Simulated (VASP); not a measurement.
VASP runs on Be (hcp) share one base input (PBE GGA, plane waves, VASP's PBE PAW potentials (set 64)) and change the settings named in each case.

POSCAR:
```
Be
1
    1.1247530000    -2.0059650000     0.0000000000
    1.1247530000     2.0059650000     0.0000000000
    0.0000000000     0.0000000000     3.5176900000
Be
2
Direct
  0.3333330000   0.6666670000   0.2500000000
  0.6949610000   0.3616270000   0.7500000000
```

INCAR:
```
SYSTEM = Be
PREC = Accurate; ENCUT = 400; LREAL = .FALSE.
LASPH = .TRUE.
EDIFF = 1E-6; NELM = 100; ALGO = Normal
ISMEAR = 1; SIGMA = 0.1
GGA = PE
ISIF = 2
LWAVE = .FALSE.; LCHARG = .FALSE.
```

**KPOINTS**
```
Automatic
0
gamma
 17 17 9
```

POTCAR, in this order: Be (PBE.64 set). Program: vasp_std.

| change | E(σ→0) (eV/atom) | pressure (GPa) | largest force (eV/Å) | −TS (eV) |
|---|---|---|---|---|
| base run | -3.7555 | 0.13 | 0.255 | 0.0000 |
| SIGMA = 0.01 | -3.7555 | 0.13 | 0.257 | 0.0000 |
| ISMEAR = -1, SIGMA = 0.5 | -3.7448 | 1.18 | 0.243 | -0.2098 |
| ISMEAR = -1, SIGMA = 0.05 | -3.7555 | 0.14 | 0.255 | -0.0015 |
| ISMEAR = 0, SIGMA = 0.02 | -3.7555 | 0.13 | 0.256 | 0.0000 |
| ISMEAR = -1, SIGMA = 0.02 | -3.7555 | 0.13 | 0.255 | -0.0003 |
| ISMEAR = 2, SIGMA = 0.5 | -3.7554 | 0.15 | 0.254 | -0.0010 |
| ISMEAR = -5, SIGMA removed | -3.7551 | 0.13 | 0.253 | 0.0000 |
| ISMEAR = -4, SIGMA removed | -3.7473 | 0.23 | 0.253 | 0.0000 |

Left out are runs that ran out of time, are held back, or changed the cell or the kind of run, fixed moments of cells without a moment, rows past the twelfth, gaps on odd meshes, pressures of charged cells and columns that move by less than the noise.

The compound is Be in the hcp structure. The cell was not relaxed at this level, it is distorted from the ideal structure.
